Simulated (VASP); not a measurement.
A convergence study with VASP on NaCl (rock salt): a few settings are varied, all else stays as given below, so the limit is that of these other settings. The cell's lengths are 1 % over those of the tabulated start and one atom is moved, so it is off equilibrium.

```yaml
crystal:
  lattice:
    - [0.00000, 2.84820, 2.84820]
    - [2.84820, 0.00000, 2.84820]
    - [2.84820, 2.84820, 0.00000]
  atoms:
    - { symbol: Na, position: [0.00000, 0.00000, 0.00000] }
    - { symbol: Cl, position: [0.48936, 0.51064, 0.51064] }
```

Level of theory: PBE GGA, VASP's PBE PAW potentials (set 64) (plane waves; VASP). The last row used: LREAL = Auto, 600 eV cut-off, 7×7×7 Γ-centred mesh, Gaussian smearing of 0.050 eV, potentials Na_pv Cl.

Gaps are read on the run's mesh, which can miss a band edge.

| setting | E (eV/atom) | pressure (GPa) | gap on the mesh (eV) | plane waves |
|---|---|---|---|---|
| ENCUT = 300, LREAL = .FALSE., PREC = Normal | -3.3879 | -0.24 | 4.989 | 556 |
| ENCUT = 400, LREAL = .FALSE., PREC = Normal | -3.3879 | -0.15 | 4.992 | 869 |
| ENCUT = 500, LREAL = .FALSE., PREC = Normal | -3.3878 | -0.02 | 4.995 | 1211 |
| ENCUT = 600, LREAL = .FALSE., PREC = Normal | -3.3880 | 0.04 | 4.995 | 1553 |
| ENCUT = 500, LREAL = .FALSE., PREC = Accurate | -3.3878 | -0.03 | 4.995 | 1211 |
| ENCUT = 600, LREAL = .FALSE., PREC = Accurate | -3.3880 | 0.03 | 4.995 | 1553 |
| ENCUT = 300, LREAL = Auto, PREC = Normal | -3.3880 | -0.24 | 4.988 | 556 |
| ENCUT = 400, LREAL = Auto, PREC = Normal | -3.3879 | -0.14 | 4.992 | 869 |
| ENCUT = 500, LREAL = Auto, PREC = Normal | -3.3882 | -0.03 | 4.995 | 1211 |
| ENCUT = 600, LREAL = Auto, PREC = Normal | -3.3886 | 0.04 | 4.995 | 1553 |
| ENCUT = 300, LREAL = Auto, PREC = Accurate | -3.3881 | -0.23 | 4.989 | 556 |
| ENCUT = 400, LREAL = Auto, PREC = Accurate | -3.3880 | -0.15 | 4.992 | 869 |
| ENCUT = 500, LREAL = Auto, PREC = Accurate | -3.3879 | -0.02 | 4.995 | 1211 |
| ENCUT = 600, LREAL = Auto, PREC = Accurate | -3.3882 | 0.03 | 4.995 | 1553 |

Left out are rungs that failed or repeat a setting and relaxations that didn't move; long series are thinned to 24 rows.

The compound is NaCl in the rock salt structure. The cell was not relaxed at this level, it is distorted from the ideal structure.
